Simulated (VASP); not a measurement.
Computed with vdW-DF-cx, VASP's PBE PAW potentials (set 64) (plane waves; VASP).

A VASP calculation is set up with these files.

### KPOINTS
```
k-points along high-symmetry lines
10
Line-mode
Reciprocal
  0.000000   0.000000   0.000000 ! GAMMA
  0.500000  -0.000000   0.000000 ! M

  0.500000  -0.000000   0.000000 ! M
  0.333333   0.333333   0.000000 ! K

  0.333333   0.333333   0.000000 ! K
  0.000000   0.000000   0.000000 ! GAMMA

  0.000000   0.000000   0.000000 ! GAMMA
  0.000000   0.000000   0.500000 ! A

  0.000000   0.000000   0.500000 ! A
  0.500000  -0.000000   0.500000 ! L

  0.500000  -0.000000   0.500000 ! L
  0.333333   0.333333   0.500000 ! H

  0.333333   0.333333   0.500000 ! H
  0.000000   0.000000   0.500000 ! A

  0.500000  -0.000000   0.500000 ! L
  0.500000  -0.000000   0.000000 ! M

  0.333333   0.333333   0.500000 ! H
  0.333333   0.333333   0.000000 ! K
```

### INCAR
```
LASPH = .TRUE.   ! aspherical one-centre terms
ALGO = Normal
LUSE_VDW = .TRUE.
LORBIT = 11   ! lm-projected
LWAVE = .FALSE.
ISMEAR = 0
LMAXMIX = 4
ENCUT = 520   ! plane-wave cut-off (eV)
GGA = CX
EDIFF = 1E-7
AGGAC = 0.0
SYSTEM = ZrSe2
LREAL = .FALSE.
PREC = Accurate
ICHARG = 11   ! fixed density
SIGMA = 0.05
LCHARG = .FALSE.
NELM = 100   ! most electronic steps
```

### POSCAR
```
ZrSe2
1
    1.8761814176    -3.2496417640     0.0000000000
    1.8761814176     3.2496417640    -0.0000000000
    0.0000000000    -0.0000000000     6.0759775748
Zr Se
1 2
Direct
  0.0000000000   0.0000000000   0.0000000000
  0.3333330000   0.6666670000   0.2617032364
  0.6666670000   0.3333330000   0.7382967636
```

POTCAR, in this order: Zr_sv Se (PBE.64 set). Program: vasp_std. Read from the step before: CHGCAR.

The run wrote:

File OSZICAR:
```
       N       E                     dE             d eps       ncg     rms          rms(c)
DAV:   1     0.174542427817E+03    0.17454E+03   -0.11950E+04  2880   0.137E+03
DAV:   2    -0.427951963904E+01   -0.17882E+03   -0.17724E+03  3960   0.308E+02
DAV:   3    -0.133280332889E+02   -0.90485E+01   -0.89782E+01  5096   0.620E+01
DAV:   4    -0.134804439655E+02   -0.15241E+00   -0.15192E+00  3728   0.771E+00
DAV:   5    -0.134846567385E+02   -0.42128E-02   -0.42126E-02  4448   0.861E-01
DAV:   6    -0.134846887176E+02   -0.31979E-04   -0.31979E-04  3800   0.102E-01
DAV:   7    -0.134846895715E+02   -0.85390E-06   -0.85394E-06  4568   0.107E-02
DAV:   8    -0.134846895789E+02   -0.73651E-08   -0.74329E-08  3392   0.142E-03
   1 F= -.13484690E+02 E0= -.13484001E+02  d E =-.137623E-02
```

### OUTCAR
```
 val. band max:        4.7377632149   @ k =   0.0000   0.0000   0.0000

 cond. band min:       4.8133471802   @ k =   0.5000   0.0000   0.5000



 k-point     1 :       0.0000    0.0000    0.0000
  band No.  band energies     occupation
      1     -44.7710      2.00000
      2     -22.8539      2.00000
      3     -22.7375      2.00000
      4     -22.7375      2.00000
      5      -8.7251      2.00000
      6      -7.3693      2.00000
      7      -0.3036      2.00000
      8       2.0012      2.00000
      9       2.0012      2.00000
     10       4.6496      1.99967
     11       4.6496      1.99967
     12       4.7378      1.72784
     13       5.6842      0.00000
     14       5.6842      0.00000
     15       6.0209      0.00000
     16       8.7627      0.00000

 k-point     2 :       0.0556    0.0000    0.0000
  band No.  band energies     occupation
      1     -44.7705      2.00000
      2     -22.8525      2.00000
      3     -22.7438      2.00000
      4     -22.7389      2.00000
      5      -8.6956      2.00000
      6      -7.3717      2.00000
      7      -0.2585      2.00000
      8       1.9507      2.00000
      9       2.0177      2.00000
     10       4.3284      2.00000
     11       4.5030      2.00000
     12       4.7236      1.86589
     13       5.7421      0.00000
     14       5.8308      0.00000
     15       6.0801      0.00000
     16       8.6170      0.00000

 k-point     3 :       0.1111    0.0000    0.0000
  band No.  band energies     occupation
      1     -44.7693      2.00000
      2     -22.8482      2.00000
      3     -22.7619      2.00000
      4     -22.7428      2.00000
      5      -8.6095      2.00000
      6      -7.3788      2.00000
      7      -0.1260      2.00000
      8       1.8223      2.00000
      9       2.0632      2.00000
     10       3.6591      2.00000
     11       4.2080      2.00000
     12       4.6419      1.99986
     13       5.7126      0.00000
     14       6.1205      0.00000
...
```

The density is held fixed in this step, so its total energy and stress have no physical meaning.

The compound is ZrSe2 in the 1T layered structure. It was relaxed first.
